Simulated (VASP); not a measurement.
Computed with r2SCAN+rVV10, VASP's PBE PAW potentials (set 64) (plane waves; VASP 6.6.1).

VASP input:

File POSCAR:
```
BaZrO3
1
    4.1900000000     0.0000000000     0.0000000000
    0.0000000000     4.1900000000     0.0000000000
    0.0000000000     0.0000000000     4.1900000000
Ba Zr O
1 1 3
Direct
  0.0000000000   0.0000000000   0.0000000000
  0.5000000000   0.5000000000   0.5000000000
  0.5000000000   0.0000000000   0.5000000000
  0.0000000000   0.5000000000   0.5000000000
  0.5000000000   0.5000000000   0.0000000000
```

INCAR:
```
SYSTEM  =  BaZrO3
ISIF  =  3
METAGGA  =  R2SCAN
IBRION  =  2
ISMEAR  =  0
LWAVE  =  .FALSE.
LASPH  =  .TRUE.   # aspherical one-centre terms
EDIFF  =  1E-6   # SCF stop (eV)
LMIXTAU  =  .TRUE.
ENCUT  =  520
BPARAM  =  11.95
LREAL  =  .FALSE.   # projection in real space or not
LUSE_VDW  =  .TRUE.
PREC  =  Accurate
LMAXMIX  =  4   # l cut-off of mixed one-centre charges
CPARAM  =  0.0093
ALGO  =  Normal
NSW  =  60
LCHARG  =  .FALSE.
EDIFFG  =  -0.02   # ionic stop
NELM  =  100   # most electronic steps
SIGMA  =  0.05   # width (eV)
```

KPOINTS:
```
Automatic
0
G
 5 5 5
0 0 0
```

POTCAR, in this order: Ba_sv Zr_sv O (PBE.64 set). Program: vasp_std.

What VASP printed:

### OUTCAR
```
 ion  position               nearest neighbor table
   1  0.000  0.000  0.000-   3 2.96   4 2.96   5 2.96   3 2.96   4 2.96   4 2.96   5 2.96   4 2.96
                             3 2.96   5 2.96   3 2.96   5 2.96   2 3.63   2 3.63   2 3.63   2 3.63
   2  0.500  0.500  0.500-   3 2.10   4 2.10   5 2.10   5 2.10   3 2.10   4 2.10   1 3.63   1 3.63
                             1 3.63   1 3.63   1 3.63   1 3.63   1 3.63   1 3.63
   3  0.500  0.000  0.500-   2 2.10   2 2.10   1 2.96   1 2.96   1 2.96   1 2.96
   4  0.000  0.500  0.500-   2 2.10   2 2.10   1 2.96   1 2.96   1 2.96   1 2.96
   5  0.500  0.500  0.000-   2 2.10   2 2.10   1 2.96   1 2.96   1 2.96   1 2.96
  LATTYP: Found a simple cubic cell.
 ALAT       =     4.1900000000
 Subroutine PRICEL returns:
 Original cell was already a primitive cell.
 Subroutine GETGRP returns: Found 48 space group operations
The static configuration has the point symmetry O_h .
The dynamic configuration has the point symmetry O_h .
 Subroutine INISYM returns: Found 48 space group operations
 Subroutine IBZKPT returns following result:
 Found     10 irreducible k-points:

 Following reciprocal coordinates:
            Coordinates               Weight
  0.000000  0.000000  0.000000      1.000000
  0.200000  0.000000  0.000000      6.000000
  0.400000  0.000000  0.000000      6.000000
  0.200000  0.200000  0.000000     12.000000
  0.400000  0.200000  0.000000     24.000000
  0.400000  0.400000  0.000000     12.000000
  0.200000  0.200000  0.200000      8.000000
  0.400000  0.200000  0.200000     24.000000
  0.400000  0.400000  0.200000     24.000000
  0.400000  0.400000  0.400000      8.000000
   k-points           NKPTS =     10   k-points in BZ     NKDIM =     10   number of bands    NBANDS=     24
   number of dos      NEDOS =    301   number of ions     NIONS =      5
   total plane-waves  NPLWV =  32768
   dimension x,y,z NGX =    32 NGY =   32 NGZ =   32
   dimension x,y,z NGXF=    64 NGYF=   64 NGZF=   64
   ions per type =               1   1   3
   PREC   = accura    normal or accurate (medium, high low for compatibility)
   ISTART =      0    job   : 0-new  1-cont  2-samecut
   ICHARG =      2    charge: 1-file 2-atom 10-const
...
```

### OSZICAR
```
       N       E                     dE             d eps       ncg     rms          rms(c)
DAV:   1     0.285173702889E+03    0.28517E+03   -0.23005E+04   480   0.168E+03
DAV:   2    -0.841660644404E+02   -0.36934E+03   -0.36110E+03   640   0.407E+02
DAV:   3    -0.105674017022E+03   -0.21508E+02   -0.21488E+02   816   0.943E+01
DAV:   4    -0.106225359234E+03   -0.55134E+00   -0.55125E+00   696   0.120E+01
DAV:   5    -0.106238576869E+03   -0.13218E-01   -0.13217E-01   720   0.134E+00    0.315E+01
DAV:   6    -0.857485660346E+02    0.20490E+02   -0.29456E+01   640   0.400E+01    0.122E+01
DAV:   7    -0.832296272898E+02    0.25189E+01   -0.24579E+00   648   0.133E+01    0.465E+00
DAV:   8    -0.875904878180E+02   -0.43609E+01   -0.15714E+00   544   0.112E+01    0.209E+00
DAV:   9    -0.837565818562E+02    0.38339E+01   -0.10364E+00   488   0.842E+00    0.515E-01
DAV:  10    -0.839689242791E+02   -0.21234E+00   -0.16799E-01   640   0.321E+00    0.610E-01
DAV:  11    -0.839684460966E+02    0.47818E-03   -0.50985E-03   736   0.425E-01    0.618E-01
DAV:  12    -0.839773585060E+02   -0.89124E-02   -0.83431E-03   536   0.810E-01    0.452E-01
DAV:  13    -0.841837475698E+02   -0.20639E+00   -0.10577E-01   480   0.320E+00    0.376E-01
DAV:  14    -0.841839580605E+02   -0.21049E-03   -0.25974E-03   736   0.345E-01    0.338E-01
DAV:  15    -0.841870059178E+02   -0.30479E-02   -0.11048E-03   592   0.321E-01    0.307E-01
DAV:  16    -0.841895487185E+02   -0.25428E-02   -0.71668E-04   600   0.258E-01    0.200E-01
DAV:  17    -0.841913723565E+02   -0.18236E-02   -0.15898E-03   512   0.401E-01    0.155E-01
DAV:  18    -0.841914317114E+02   -0.59355E-04   -0.29530E-04   536   0.177E-01    0.145E-01
DAV:  19    -0.841916840579E+02   -0.25235E-03   -0.16559E-04   536   0.144E-01    0.130E-01
DAV:  20    -0.841917042091E+02   -0.20151E-04   -0.26925E-05   624   0.423E-02    0.127E-01
DAV:  21    -0.841917024662E+02    0.17429E-05   -0.10213E-06   424   0.949E-03    0.124E-01
DAV:  22    -0.841916894213E+02    0.13045E-04   -0.91415E-06   608   0.219E-02    0.110E-01
DAV:  23    -0.841916939798E+02   -0.45585E-05   -0.10655E-05   760   0.333E-02    0.871E-02
DAV:  24    -0.841916919137E+02    0.20662E-05   -0.83238E-07   424   0.694E-03    0.819E-02
DAV:  25    -0.841916899896E+02    0.19241E-05   -0.59721E-07   344   0.652E-03    0.801E-02
DAV:  26    -0.841916748950E+02    0.15095E-04   -0.23739E-05   624   0.405E-02    0.345E-02
DAV:  27    -0.841916737036E+02    0.11915E-05   -0.86629E-06   728   0.229E-02    0.214E-02
DAV:  28    -0.841916735450E+02    0.15861E-06   -0.57714E-07   392   0.777E-03
   1 F= -.84191674E+02 E0= -.84191674E+02  d E =-.841917E+02
       N       E                     dE             d eps       ncg     rms          rms(c)
DAV:   1    -0.842966907931E+02   -0.10502E+00   -0.38868E+00   528   0.173E+01    0.353E+00
DAV:   2    -0.842064843929E+02    0.90206E-01   -0.43935E-01   584   0.446E+00    0.138E+00
DAV:   3    -0.841891779220E+02    0.17306E-01   -0.45240E-02   656   0.174E+00    0.283E-01
DAV:   4    -0.841879249612E+02    0.12530E-02   -0.12402E-02   744   0.836E-01    0.264E-01
DAV:   5    -0.841833745176E+02    0.45504E-02   -0.93281E-03   592   0.814E-01    0.117E-01
DAV:   6    -0.841886955582E+02   -0.53210E-02   -0.15965E-03   568   0.397E-01    0.628E-02
DAV:   7    -0.841888677675E+02   -0.17221E-03   -0.58236E-04   880   0.178E-01    0.200E-02
DAV:   8    -0.841891434865E+02   -0.27572E-03   -0.17700E-04   648   0.139E-01    0.122E-02
DAV:   9    -0.841891496526E+02   -0.61661E-05   -0.33361E-05   568   0.590E-02    0.934E-03
DAV:  10    -0.841891610614E+02   -0.11409E-04   -0.22913E-05   600   0.459E-02    0.268E-03
DAV:  11    -0.841891654909E+02   -0.44296E-05   -0.21003E-06   440   0.139E-02    0.144E-03
DAV:  12    -0.841891655752E+02   -0.84252E-07   -0.38071E-07   320   0.617E-03
   2 F= -.84189166E+02 E0= -.84189166E+02  d E =0.250797E-02
       N       E                     dE             d eps       ncg     rms          rms(c)
DAV:   1    -0.842305300466E+02   -0.41365E-01   -0.12389E+00   528   0.974E+00    0.200E+00
DAV:   2    -0.842009347039E+02    0.29595E-01   -0.13650E-01   568   0.251E+00    0.763E-01
DAV:   3    -0.841954900874E+02    0.54446E-02   -0.14233E-02   664   0.983E-01    0.151E-01
DAV:   4    -0.841951537750E+02    0.33631E-03   -0.35014E-03   688   0.452E-01    0.148E-01
DAV:   5    -0.841932126502E+02    0.19411E-02   -0.37664E-03   576   0.514E-01    0.778E-02
DAV:   6    -0.841952746771E+02   -0.20620E-02   -0.53424E-04   552   0.240E-01    0.451E-02
DAV:   7    -0.841954768173E+02   -0.20214E-03   -0.25402E-04   632   0.149E-01    0.975E-03
DAV:   8    -0.841955892544E+02   -0.11244E-03   -0.98556E-05   544   0.105E-01    0.618E-03
DAV:   9    -0.841956016369E+02   -0.12382E-04   -0.13499E-05   616   0.372E-02    0.622E-03
DAV:  10    -0.841956034018E+02   -0.17649E-05   -0.10118E-06   416   0.912E-03    0.276E-03
DAV:  11    -0.841956040832E+02   -0.68141E-06   -0.12587E-06   296   0.972E-03
   3 F= -.84195604E+02 E0= -.84195604E+02  d E =-.393054E-02
```

File OUTCAR:
```
------------------------ aborting loop because EDIFF is reached ----------------------------------------
  FORCE on cell =-STRESS in cart. coord.  units (eV):
  Direction    XX          YY          ZZ          XY          YZ          ZX
  --------------------------------------------------------------------------------------
  Total       -0.0066902     -0.0066902     -0.0066902     -0.0000000     -0.0000000      0.0000000
  in kB       -0.1442582     -0.1442582     -0.1442582     -0.0000000     -0.0000000      0.0000000
  external PRESSURE =      -0.1442582 kB  Pullay stress =       0.0000000 kB
  volume of cell :       74.30
      direct lattice vectors                 reciprocal lattice vectors
     4.204067676 -0.000000000 -0.000000000     0.237864867 -0.000000000  0.000000000
     0.000000000  4.204067676 -0.000000000     0.000000000  0.237864867  0.000000000
    -0.000000000  0.000000000  4.204067676     0.000000000  0.000000000  0.237864867
 POSITION                                       TOTAL-FORCE (eV/Angst)
 -----------------------------------------------------------------------------------
      0.00000      0.00000      0.00000         0.000000      0.000000      0.000000
      2.10203      2.10203      2.10203        -0.000000      0.000000      0.000000
      2.10203     -0.00000      2.10203         0.000000      0.000000      0.000000
     -0.00000      2.10203      2.10203        -0.000000      0.000000      0.000000
      2.10203      2.10203     -0.00000         0.000000      0.000000      0.000000
 -----------------------------------------------------------------------------------
    total drift:                                0.000000     -0.000000     -0.000000
  FREE ENERGIE OF THE ION-ELECTRON SYSTEM (eV)
  ---------------------------------------------------
  free  energy   TOTEN  =       -84.1956040832 eV

  energy  without entropy=      -84.1956040832  energy(sigma->0) =      -84.19560408

 reached required accuracy - stopping structural energy minimisation
```
(Selected blocks of OUTCAR.)

**CONTCAR**
```
BaZrO3
   1.00000000000000
     4.2040676758446205   -0.0000000000000000   -0.0000000000000000
     0.0000000000000000    4.2040676758446205   -0.0000000000000000
    -0.0000000000000000    0.0000000000000000    4.2040676758446205
  Ba              Zr              O
     1     1     3
Direct
     0.0000000000000000    0.0000000000000000    0.0000000000000000
     0.5000000000000000    0.5000000000000000    0.5000000000000000
     0.5000000000000000    0.0000000000000000    0.5000000000000000
     0.0000000000000000    0.5000000000000000    0.5000000000000000
     0.5000000000000000    0.5000000000000000    0.0000000000000000
```

### OUTCAR
```
 val. band max:        3.2985305079   @ k =   0.4000   0.4000   0.4000

 cond. band min:       7.0699014480   @ k =   0.0000   0.0000   0.0000


 Fermi energy:         3.5912579896

 k-point     1 :       0.0000    0.0000    0.0000
  band No.  band energies     occupation
      1     -45.1413      2.00000
      2     -22.5887      2.00000
      3     -22.5763      2.00000
      4     -22.5763      2.00000
      5     -22.5763      2.00000
      6     -13.9225      2.00000
      7     -13.6664      2.00000
      8     -13.6664      2.00000
      9      -7.3081      2.00000
     10      -7.3081      2.00000
     11      -7.3081      2.00000
     12       1.9073      2.00000
     13       1.9073      2.00000
     14       1.9073      2.00000
     15       2.4000      2.00000
     16       2.4000      2.00000
     17       2.4000      2.00000
     18       3.1513      2.00000
     19       3.1513      2.00000
     20       3.1513      2.00000
     21       7.0699      0.00000
     22       7.0699      0.00000
     23       7.0699      0.00000
     24       8.5084      0.00000

 k-point     2 :       0.2000    0.0000    0.0000
  band No.  band energies     occupation
      1     -45.1401      2.00000
      2     -22.7685      2.00000
      3     -22.5740      2.00000
      4     -22.5740      2.00000
      5     -22.4724      2.00000
      6     -13.9415      2.00000
      7     -13.6593      2.00000
      8     -13.3818      2.00000
      9      -7.2836      2.00000
     10      -7.2836      2.00000
     11      -7.2472      2.00000
     12       1.2477      2.00000
     13       1.7861      2.00000
     14       1.7861      2.00000
     15       2.0906      2.00000
     16       2.0906      2.00000
     17       2.1426      2.00000
     18       2.3496      2.00000
     19       3.0368      2.00000
     20       3.0368      2.00000
     21       7.2035      0.00000
     22       7.8878      0.00000
     23       7.8878      0.00000
     24       9.1055      0.00000
...
```

Unless said otherwise, spin-orbit coupling is left out, though it shifts the bands of the heavy elements here.

The compound is BaZrO3 in the cubic perovskite structure. This run relaxes it. Symmetry was kept, so distortions that lower it aren't found. The start is an ideal cubic cell with a = 4.19 Å. The band edges printed are those of the 5×5×5 mesh, which misses the zone corner R, where the valence band has its top, so the gap between them is too wide.
